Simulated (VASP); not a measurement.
All values below come from PBEsol GGA, VASP's PBE PAW potentials (set 64) (plane waves; VASP).

VASP input:

### POSCAR
```
MnN
2.8726110
  0.5000029634   0.2886769166   0.8164941022
 -0.5000029634   0.2886769166   0.8164941022
  0.0000000000  -0.5773535271   0.8164941121
Mn N
1 1
Cart
  0.0000000000   0.0000002297   1.8371663473
 -0.0000000000   0.0000000765   0.6123159692
```

**INCAR**
```
SYSTEM = MnN
PREC = Accurate
ENCUT = 600
EDIFF = 1E-7
NELM = 100
ALGO = Normal
LREAL = .FALSE.
LASPH = .TRUE.
ISMEAR = 1
SIGMA = 0.1
GGA = PS
LMAXMIX = 4
ISPIN = 2
MAGMOM = 2.5 0.0
LORBIT = 10
LWAVE = .FALSE.
LCHARG = .FALSE.
ISIF = 2
```

File KPOINTS:
```
Automatic
0
gamma
 14 14 14
0 0 0
```

POTCAR, in this order: Mn_pv N (PBE.64 set). Program: vasp_std.

The moments were started parallel, and other spin orders were not tried in this run.

Question: What does the run give for the energy per atom (σ→0), cell moment, pressure, band gap (on the k-mesh)?

Answer: 
```yaml
energy per atom (σ→0): -9.474 eV/atom
cell_moment: 2.65 μB
band gap (on the k-mesh): none (metal, semimetal or under 0.01 eV)
pressure: -4.21 GPa
```

### OSZICAR
```
...
DAV:  10    -0.189492329856E+02    0.11401E-01   -0.30651E-02 17674   0.292E+00    0.733E-01
DAV:  11    -0.189473440926E+02    0.18889E-02   -0.78663E-03 22488   0.138E+00    0.229E-01
DAV:  12    -0.189474854669E+02   -0.14137E-03   -0.12139E-03 20208   0.421E-01    0.804E-02
DAV:  13    -0.189474892163E+02   -0.37494E-05   -0.60037E-05 19496   0.891E-02    0.432E-02
DAV:  14    -0.189474899369E+02   -0.72054E-06   -0.56978E-06 19044   0.267E-02    0.130E-02
DAV:  15    -0.189474902117E+02   -0.27486E-06   -0.68671E-07 17706   0.103E-02    0.586E-03
DAV:  16    -0.189474902205E+02   -0.87934E-08   -0.17274E-07 13998   0.696E-03
   1 F= -.18947490E+02 E0= -.18947660E+02  d E =0.508308E-03  mag=     2.6498
```

The structure was generated: MnN was put into the alpha-GeTe type (R3m), but the cell run here is rocksalt (Fm-3m) to within small residues. It was stretched by 0.5% along each axis on purpose.
